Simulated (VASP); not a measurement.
Method: PBE GGA, VASP's PBE PAW potentials (set 64) (plane waves; VASP).

VASP ran on this input.

INCAR:
```
# general
SYSTEM    =Ga35CN35
PREC      =Normal
ENCUT     =400   # plane-wave cut-off (eV)
LREAL     =Auto   # projection in real space or not
LASPH     =.True.   # aspherical one-centre terms
ISYM      =0
NELECT    =283.0

# electronic loop
EDIFF     =1E-6
NELM      =100   # most electronic steps
NELMIN    =4
ALGO      =Fast   # Davidson, then RMM-DIIS
LMAXMIX   =4   # l cut-off of mixed one-centre charges

# smearing
ISMEAR    =0   # Gaussian
SIGMA     =0.05   # width (eV)

# functional
GGA       =PE

# spin
ISPIN     =2
MAGMOM    =71*0.0141
NUPDOWN   =1

# output
LWAVE     =.True.
LCHARG    =.False.
LORBIT    =11

# other
LHYPERFINE=.True.
```

KPOINTS:
```
Automatic mesh
0
Gamma
1 1 1
0 0 0
```

File POSCAR:
```
Ga35CN35
1
    4.8683178927    -8.4321738171     0.0000000000
    4.8683178927     8.4321738171     0.0000000000
    0.0000000000     0.0000000000    10.5562839806
Ga N C
35 35 1
Direct
  0.2212474155   0.1119713027   0.2488967738
  0.1098949635   0.2217326047   0.9995150939
  0.2234572046   0.1133130615   0.7499746417
  0.1056473133   0.2286608342   0.4926555805
  0.2098285254   0.4385843402   0.2512998596
  0.1100387920   0.5551966481   0.9995140394
  0.2170497611   0.4420962426   0.7466168074
  0.1057820798   0.5439721760   0.4926887695
  0.2212634045   0.7764110882   0.2488756961
  0.1128621714   0.8899686085   0.9997426313
  0.2235115901   0.7771085196   0.7501291274
  0.1168794281   0.8918535624   0.5008298896
  0.5523146651   0.1097672652   0.2507954721
  0.4449411970   0.2253361478   0.0008355025
  0.5556967505   0.1114031397   0.7520727481
  0.4403146768   0.2274998300   0.5037238835
  0.5502596463   0.4505269701   0.2543687741
  0.4413487197   0.5541477271   0.9990828828
  0.5611391055   0.4458131204   0.7448026513
  0.5502028282   0.7668729798   0.2544216224
  0.4449835033   0.8868513060   0.0008083369
  0.5610186995   0.7822670252   0.7449240183
  0.4402679112   0.8799925826   0.5037599154
  0.8807131650   0.1062729272   0.2479106222
  0.7766442837   0.2218594318   0.9995191484
  0.8908524324   0.1142414943   0.7501383132
  0.7693001995   0.2182257380   0.5011628755
  0.8806875300   0.4415880858   0.2479224164
  0.7758394541   0.5560236969   0.9994715600
  0.8909716361   0.4438340273   0.7500770597
  0.7868659263   0.5644066975   0.5034305235
  0.8899664792   0.7786203058   0.2485738225
  0.7757409185   0.8868521727   0.9995881674
  0.8939354282   0.7805189713   0.7527575906
  0.7866842391   0.8895360622   0.5035582264
  0.2215669445   0.1186482483   0.4375898366
  0.1048574346   0.2186774386   0.1888211677
  0.2224053608   0.1129138530   0.9385606964
  0.1141928097   0.2259769683   0.6817863716
  0.1048279608   0.5533086441   0.1888155565
  0.2216453196   0.4443221096   0.9336101148
  0.1143177382   0.5554593057   0.6817444825
  0.2215959219   0.7699524717   0.4375499499
  0.1125960818   0.8898475772   0.1882290430
  0.2224114516   0.7766077339   0.9385461887
  0.1151408989   0.8910143923   0.6885790343
  0.5471238040   0.1071576607   0.4399253560
  0.4453566600   0.2276535401   0.1927117645
  0.5531569001   0.1101645291   0.9402233947
  0.4457266524   0.2239921884   0.6890391340
  0.5471546932   0.4792279984   0.4540308351
  0.4313025467   0.5492321068   0.1896175068
  0.5540096051   0.4469415706   0.9334225677
  0.4787315569   0.5729546971   0.6445071530
  0.5471496177   0.7350727502   0.4540800515
  0.4453145273   0.8849128898   0.1926859418
  0.5539504793   0.7740867033   0.9335102209
  0.4456955260   0.8887456456   0.6890925456
  0.8790115491   0.1060727623   0.4367457723
  0.7733757964   0.2202511695   0.1875208193
  0.8883208130   0.1104409146   0.9383459172
  0.7772488701   0.2222002523   0.6888598013
  0.8792160014   0.4401474964   0.4367875477
  0.7709017072   0.5552167178   0.1899759447
  0.8884838428   0.4449763228   0.9383069617
  0.7844767612   0.5587348272   0.6892608056
  0.8965017543   0.7818573943   0.4373836613
  0.7708511387   0.8828283015   0.1900235673
  0.8901408651   0.7786930953   0.9401168070
  0.7843724529   0.8928706098   0.6893324871
  0.5147229119   0.5908804196   0.5166249506
```

POTCAR, in this order: Ga N C (PBE.64 set). Program: vasp_gam. Read from the step before: WAVECAR.

Output

OUTCAR:
```
 ion  position               nearest neighbor table
   1  0.221  0.112  0.249-  44 1.98  48 1.98  37 1.99  36 1.99   2 3.23  14 3.23  10 3.23   4 3.23
                            13 3.23  32 3.24   5 3.24  12 3.24  17 3.25  16 3.26   9 3.27  24 3.29
   2  0.110  0.222  1.000-  38 1.97  61 1.98  37 2.00  41 2.00  26 3.22   1 3.23   5 3.23   3 3.23
                            18 3.23  10 3.24  14 3.24  25 3.25   6 3.25   7 3.25  33 3.26  24 3.26
   3  0.223  0.113  0.750-  50 1.98  46 1.98  38 1.99  39 2.01  16 3.18  34 3.22  12 3.23   2 3.23
                             7 3.23  10 3.24  14 3.24  26 3.24  15 3.24  19 3.26  11 3.27   4 3.35
   4  0.106  0.229  0.493-  36 1.99  39 2.00  59 2.00   8 3.07   5 3.10  24 3.21  35 3.21  27 3.23
                             7 3.23   1 3.23  16 3.27  26 3.27  12 3.34   3 3.35
   5  0.210  0.439  0.251-  40 1.97  37 1.97  52 1.98   8 3.10   4 3.10  28 3.22  24 3.22   6 3.23
                             2 3.23   9 3.24   1 3.24  20 3.26  17 3.26  18 3.30
   6  0.110  0.555  1.000-  45 1.97  65 1.98  40 2.00  41 2.00  30 3.22   5 3.23   9 3.23  11 3.23
                            18 3.23  21 3.25  25 3.25  10 3.25   2 3.25   7 3.25  29 3.26  28 3.26
   7  0.217  0.442  0.747-  42 1.95  39 1.95  41 1.97  54 2.46  30 3.18  26 3.18   8 3.23   4 3.23
                            11 3.23   3 3.23   6 3.25   2 3.25  18 3.27  22 3.33  19 3.33
   8  0.106  0.544  0.493-  43 1.99  42 2.00  63 2.00   4 3.07   5 3.10  28 3.21  31 3.21  27 3.23
                             7 3.23   9 3.24  30 3.27  23 3.27  12 3.34  11 3.35
   9  0.221  0.776  0.249-  44 1.98  56 1.98  40 1.99  43 1.99   6 3.23  21 3.23  10 3.23  13 3.23
                             8 3.24   5 3.24  32 3.24  12 3.24  20 3.25  23 3.26   1 3.27  28 3.29
  10  0.113  0.890  1.000-  69 1.98  45 1.99  38 1.99  44 1.99  34 3.19   9 3.23   1 3.23  32 3.23
                            11 3.24   3 3.24   2 3.24   6 3.25  21 3.25  14 3.25  29 3.27  33 3.27
  11  0.224  0.777  0.750-  58 1.98  46 1.98  45 1.99  42 2.00  23 3.18  34 3.23  12 3.23   6 3.23
                             7 3.23  21 3.24  10 3.24  30 3.24  15 3.24  22 3.26   3 3.27   8 3.35
  12  0.117  0.892  0.501-  67 1.98  46 1.98  43 2.03  36 2.03  31 3.20  35 3.20  23 3.21  16 3.21
                             3 3.23  11 3.23   9 3.24   1 3.24  34 3.26  32 3.28   8 3.34   4 3.34
...
```

File OSZICAR:
```
       N       E                     dE             d eps       ncg     rms          rms(c)
DAV:   1    -0.430001021275E+03   -0.43000E+03   -0.20891E-05   880   0.148E-02    0.597E-03
RMM:   2    -0.430001019541E+03    0.17338E-05   -0.66149E-06   624   0.457E-03    0.169E-03
RMM:   3    -0.430001019666E+03   -0.12440E-06   -0.43487E-06   663   0.311E-03    0.169E-03
RMM:   4    -0.430001019598E+03    0.67625E-07   -0.36146E-07   504   0.128E-03
   1 F= -.43000102E+03 E0= -.43000102E+03  d E =-.498340E-12  mag=     1.0000
```

OUTCAR:
```
------------------------ aborting loop because EDIFF is reached ----------------------------------------
  FORCE on cell =-STRESS in cart. coord.  units (eV):
  Direction    XX          YY          ZZ          XY          YZ          ZX
  --------------------------------------------------------------------------------------
  Total      -18.9863893    -26.0307334    -34.4562364     -6.3255356     -2.3301161      4.0945556
  in kB      -35.0988933    -48.1213105    -63.6969857    -11.6936031     -4.3075330      7.5693366
  external PRESSURE =     -48.9723965 kB  Pullay stress =       0.0000000 kB
  volume of cell :      866.68
      direct lattice vectors                 reciprocal lattice vectors
     4.868317893 -8.432173817  0.000000000     0.102704879 -0.059296690  0.000000000
     4.868317893  8.432173817  0.000000000     0.102704879  0.059296690  0.000000000
     0.000000000  0.000000000 10.556283981     0.000000000  0.000000000  0.094730305
 POSITION                                       TOTAL-FORCE (eV/Angst)
 -----------------------------------------------------------------------------------
      1.62221     -0.92144      2.62743         0.008419      0.015100      0.003721
      1.61447      0.94303     10.55117        -0.009565     -0.002740     -0.000259
      1.63950     -0.92875      7.91695        -0.001874      0.000331      0.004747
      1.62752      1.03727      5.20061         0.011968      0.000024      0.014706
      3.15668      1.92891      2.65279        -0.008425     -0.004161      0.005561
      3.23858      3.75365     10.55115        -0.004455      0.009408     -0.001529
      3.20893      1.89763      7.88150        -0.016625      0.010816      0.002521
      3.16321      3.69490      5.20096        -0.002751     -0.014975      0.006237
      4.85700      4.68110      2.62720        -0.004490     -0.005988     -0.002795
      4.88210      6.55270     10.55357        -0.000254     -0.001443      0.004031
      4.87134      4.66803      7.91858         0.016609      0.022732     -0.009923
      4.91083      6.53472      5.28690        -0.003482      0.014846     -0.012513
      3.22323     -3.73164      2.64747        -0.002352     -0.000975     -0.010070
      3.26312     -1.85175      0.00882        -0.006721      0.000862     -0.000077
      3.24765     -3.74636      7.93909         0.003289     -0.011265      0.002165
      3.25113     -1.79449      5.31745        -0.014848     -0.005752     -0.012459
      4.87215     -0.84096      2.68519        -0.019140      0.000329     -0.000106
      4.84639      0.95114     10.54660         0.013845      0.005859     -0.006732
      4.90216     -0.97245      7.86235         0.011185      0.003876      0.003164
      6.41194      1.82700      2.68575        -0.006776      0.009845      0.003536
      6.48380      3.72591      0.00853         0.002620     -0.000735      0.002815
      6.53954      1.86560      7.86363         0.018932      0.002322      0.001170
      6.42745      3.70783      5.31783         0.011538      0.006181     -0.005819
      4.80496     -6.53021      2.61701         0.004782      0.000225      0.009868
      4.86103     -4.67804     10.55121        -0.018921      0.003523      0.010165
      4.89312     -6.54852      7.91867        -0.000846     -0.004012      0.010814
      4.80759     -4.64676      5.29042         0.001475     -0.001978     -0.010943
      6.43726     -3.70256      2.61714         0.007033     -0.001106      0.005839
      6.48393     -1.85352     10.55071        -0.001002     -0.003456      0.012911
      6.49826     -3.77034      7.91803         0.002439      0.007199      0.012016
      6.57842     -1.87581      5.31436        -0.008952     -0.003167     -0.000071
      8.12321     -0.93889      2.62402        -0.004494     -0.002452     -0.016385
      8.09403      0.93691     10.55194         0.003430     -0.001004      0.004103
      8.15178     -0.95635      7.94632         0.006231     -0.008322      0.013276
      8.16037      0.86726      5.31570        -0.000163      0.000204      0.000762
      1.65628     -0.86783      4.61932        -0.010491     -0.004870      0.000486
      1.57507      0.95975      1.99325         0.003218      0.007824      0.003148
      1.63244     -0.92325      9.90771         0.001270     -0.003269     -0.013990
      1.65605      0.94258      7.19713        -0.004867     -0.017177      0.003036
      3.20402      3.78167      1.99319        -0.008354      0.005417     -0.002808
      3.24214      1.87765      9.85545        -0.005480      0.000937      0.003973
      3.26069      3.71978      7.19669        -0.003421      0.002307      0.009261
      4.82717      4.62384      4.61890         0.001403      0.005749      0.000598
      4.88021      6.55392      1.98700        -0.003363      0.006747      0.014922
      4.86354      4.67308      9.90756        -0.000816     -0.008889      0.002448
      4.89828      6.54230      7.26884         0.014193     -0.002790     -0.021696
      3.18525     -3.70987      4.64398         0.003092     -0.002558     -0.002552
      3.27643     -1.83571      2.03432        -0.004287      0.003731     -0.007704
      3.22926     -3.73539      9.92527         0.006565     -0.002078      0.001270
      3.26040     -1.86970      7.27369         0.004344      0.001345      0.002285
      4.99676     -0.57277      4.79288         0.011851      0.000445     -0.001225
      4.77355      0.99440      2.00166         0.000029     -0.003790     -0.012227
      4.87295     -0.90282      9.85347         0.003615     -0.004565     -0.001774
      5.11994      0.79451      6.80360        -0.004931     -0.015221     -0.014486
      6.24227      1.58460      4.79340        -0.002835     -0.013551     -0.008852
      6.47597      3.70677      2.03405        -0.001814     -0.001900     -0.006106
      6.46531      1.85623      9.85440        -0.001734      0.003313     -0.000249
      6.49648      3.73588      7.27426         0.013250     -0.003358      0.002760
      4.79570     -6.51755      4.61041         0.020066     -0.011100      0.007209
      4.83729     -4.66404      1.97952        -0.001927      0.004698      0.010529
      4.86229     -6.55922      9.90545         0.001005      0.014823      0.002571
      4.86564     -4.68027      7.27180         0.005401      0.000124     -0.000833
      6.42308     -3.70230      4.61085         0.003604     -0.005800      0.000377
      6.45597     -1.81869      2.00544        -0.009832     -0.003948      0.005990
      6.49171     -3.73973      9.90503        -0.013605      0.003122      0.000841
      6.53918     -1.90350      7.27603         0.004023     -0.009804     -0.011411
      8.17079     -0.96670      4.61715        -0.014645      0.008690     -0.005572
      8.05064      0.94421      2.00594         0.004551      0.005160      0.005349
      8.12441     -0.93975      9.92414        -0.009626     -0.006817      0.000037
      8.16535      0.91488      7.27679         0.004854     -0.008458     -0.008062
      5.38243      0.64217      5.45364         0.008038      0.015361     -0.001994
 -----------------------------------------------------------------------------------
    total drift:                               -0.064088      0.062541     -0.045696
  FREE ENERGIE OF THE ION-ELECTRON SYSTEM (eV)
  ---------------------------------------------------
  free  energy   TOTEN  =      -430.0010195982 eV

  energy  without entropy=     -430.0010195982  energy(sigma->0) =     -430.00101960

 total charge

# of ion       s       p       d       tot
------------------------------------------
    1        0.989   1.336   0.356   2.682
    2        0.990   1.327   0.353   2.671
    3        0.989   1.316   0.348   2.653
    4        1.020   1.165   0.253   2.439
    5        1.007   1.210   0.281   2.497
    6        0.990   1.328   0.353   2.671
    7        1.025   1.207   0.304   2.535
    8        1.020   1.166   0.253   2.439
    9        0.989   1.337   0.357   2.683
   10        0.989   1.333   0.354   2.676
   11        0.989   1.318   0.349   2.656
   12        0.996   1.286   0.328   2.610
   13        0.986   1.320   0.349   2.655
...
```
(Selected blocks of OUTCAR.)

OUTCAR:
```
 val. band max:        4.2107071208   @ k =   0.0000   0.0000   0.0000

 cond. band min:       4.2885618389   @ k =   0.0000   0.0000   0.0000


 Fermi energy:         4.5077466479

 spin component 1

 k-point     1 :       0.0000    0.0000    0.0000
  band No.  band energies     occupation
      1     -15.6820      1.00000
      2     -12.7952      1.00000
      3     -12.3915      1.00000
      4     -12.3404      1.00000
      5     -12.0262      1.00000
      6     -11.8259      1.00000
      7     -11.7089      1.00000
      8     -11.6833      1.00000
      9     -11.6398      1.00000
     10     -11.5672      1.00000
     11     -11.4295      1.00000
     12     -11.3516      1.00000
     13     -11.0709      1.00000
     14     -11.0519      1.00000
     15     -11.0309      1.00000
     16     -11.0255      1.00000
     17     -11.0154      1.00000
     18     -10.9903      1.00000
     19     -10.9859      1.00000
     20     -10.9489      1.00000
     21     -10.9064      1.00000
     22     -10.7400      1.00000
     23     -10.7258      1.00000
     24     -10.6178      1.00000
     25     -10.4153      1.00000
     26     -10.3207      1.00000
     27     -10.2573      1.00000
     28     -10.2437      1.00000
     29     -10.2314      1.00000
     30     -10.2310      1.00000
     31     -10.1981      1.00000
     32     -10.1879      1.00000
     33     -10.1654      1.00000
     34     -10.1307      1.00000
     35     -10.1009      1.00000
     36      -5.8809      1.00000
     37      -4.3798      1.00000
     38      -4.3619      1.00000
     39      -3.9417      1.00000
     40      -3.7826      1.00000
     41      -3.5066      1.00000
     42      -3.3103      1.00000
     43      -3.3034      1.00000
     44      -3.2836      1.00000
     45      -3.1529      1.00000
     46      -3.1012      1.00000
     47      -3.1008      1.00000
     48      -3.0828      1.00000
     49      -3.0717      1.00000
...
```

At this cut-off the stress carries a Pulay error, which pulls relaxed volumes low. The cell is charged, with a uniform compensating background.  The supercell is sampled at Γ alone, which is coarse: total energies, pressure and levels can be off, energies of defects by several tenths of an eV.

The cell is a supercell with a defect, built from GaN (wurtzite): C_Ga-vac_N, charge +1. The unpaired electron isn't bound to the defect here: its spin is spread over the whole cell, as in a conduction-band state. The "val. band max" in the output is this electron's level, so the two printed band edges don't give the gap of GaN.
